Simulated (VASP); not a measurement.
Computed with PBEsol GGA, VASP's PBE PAW potentials (set 64) (plane waves; VASP 6.6.1).

The input files of a VASP run:

File KPOINTS:
```
K-points
0
G
8 8 2
0 0 0
```

POSCAR:
```
GaS
1
    3.5629711569     0.0000000000    -0.0000000000
   -1.7814855785     3.0856234140     0.0000000000
   -0.0000000000     0.0000000000    15.7051073595
Ga S
4 4
Direct
  0.3333330000   0.6666670000   0.1725349470
  0.6666670000   0.3333330000   0.6725349470
  0.6666670000   0.3333330000   0.8274650530
  0.3333330000   0.6666670000   0.3274650530
  0.3333330000   0.6666670000   0.6033420190
  0.6666670000   0.3333330000   0.1033420190
  0.6666670000   0.3333330000   0.3966579810
  0.3333330000   0.6666670000   0.8966579810
```

INCAR:
```
SYSTEM = GaS
PREC = Accurate; ENCUT = 400; LREAL = .False.
LASPH = .True.
EDIFF = 1E-7; NELM = 100; ALGO = Normal
LMAXMIX = 4
ISMEAR = -5
GGA = PS
ISIF = 2
LWAVE = .False.; LCHARG = .True.; LORBIT = 11
NEDOS = 601
```

POTCAR, in this order: Ga_d S (PBE.64 set). Program: vasp_std.

Output of the run:

### OSZICAR
```
       N       E                     dE             d eps       ncg     rms          rms(c)
DAV:   1     0.700658813100E+03    0.70066E+03   -0.30502E+04  1901   0.214E+03
DAV:   2     0.855325036514E+02   -0.61513E+03   -0.59825E+03  1957   0.575E+02
DAV:   3    -0.286948740166E+02   -0.11423E+03   -0.11065E+03  2188   0.177E+02
DAV:   4    -0.368182356906E+02   -0.81234E+01   -0.80666E+01  2262   0.492E+01
DAV:   5    -0.371308102159E+02   -0.31257E+00   -0.31191E+00  2587   0.915E+00    0.134E+01
DAV:   6    -0.362855443892E+02    0.84527E+00   -0.16586E+00  2597   0.200E+01    0.856E+00
DAV:   7    -0.361941306946E+02    0.91414E-01   -0.12766E+00  2252   0.620E+00    0.112E+00
DAV:   8    -0.361827093837E+02    0.11421E-01   -0.25532E-01  2338   0.510E+00    0.142E+00
DAV:   9    -0.361837789564E+02   -0.10696E-02   -0.22530E-02  2235   0.987E-01    0.262E-01
DAV:  10    -0.361830368354E+02    0.74212E-03   -0.32264E-03  2573   0.476E-01    0.268E-01
DAV:  11    -0.361833274596E+02   -0.29062E-03   -0.30907E-03  2033   0.272E-01    0.891E-02
DAV:  12    -0.361832204034E+02    0.10706E-03   -0.49851E-04  2114   0.171E-01    0.239E-02
DAV:  13    -0.361832402037E+02   -0.19800E-04   -0.12272E-04  2296   0.537E-02    0.226E-02
DAV:  14    -0.361832358711E+02    0.43326E-05   -0.34116E-05  2109   0.389E-02    0.813E-03
DAV:  15    -0.361832365840E+02   -0.71291E-06   -0.47050E-06  2181   0.117E-02    0.225E-03
DAV:  16    -0.361832366435E+02   -0.59530E-07   -0.24329E-07  1767   0.287E-03
   1 F= -.36183237E+02 E0= -.36183237E+02  d E =0.000000E+00
```

OUTCAR:
```
------------------------ aborting loop because EDIFF is reached ----------------------------------------
  FORCE on cell =-STRESS in cart. coord.  units (eV):
  Direction    XX          YY          ZZ          XY          YZ          ZX
  --------------------------------------------------------------------------------------
  Total        0.0400742      0.0400742      0.1260264     -0.0000000      0.0000000      0.0000000
  in kB        0.3718602      0.3718602      1.1694346     -0.0000000      0.0000000      0.0000000
  external PRESSURE =       0.6377183 kB  Pullay stress =       0.0000000 kB
  volume of cell :      172.66
      direct lattice vectors                 reciprocal lattice vectors
     3.562971157  0.000000000  0.000000000     0.280664635  0.162041809  0.000000000
    -1.781485579  3.085623414  0.000000000     0.000000000  0.324083618  0.000000000
     0.000000000  0.000000000 15.705107359     0.000000000  0.000000000  0.063673554
  FREE ENERGIE OF THE ION-ELECTRON SYSTEM (eV)
  ---------------------------------------------------
  free  energy   TOTEN  =       -36.1832366435 eV

  energy  without entropy=      -36.1832366435  energy(sigma->0) =      -36.18323664

 total charge

# of ion       s       p       d       tot
------------------------------------------
    1        0.878   0.789  10.020  11.686
    2        0.878   0.789  10.020  11.686
    3        0.878   0.789  10.020  11.686
    4        0.878   0.789  10.020  11.686
    5        1.342   2.360   0.000   3.702
    6        1.342   2.360   0.000   3.702
    7        1.342   2.360   0.000   3.702
    8        1.342   2.360   0.000   3.702
--------------------------------------------------
tot          8.880  12.597  40.078  61.555
```
(Selected blocks of OUTCAR.)

Without a dispersion term in the relaxation, distances and binding between the weakly bound layers, chains or molecules are unreliable, and so is what depends on them.

The structure was generated: GaS was put into the beta-GaS type (P6_3/mmc), which need not be its known phase. It was relaxed first.
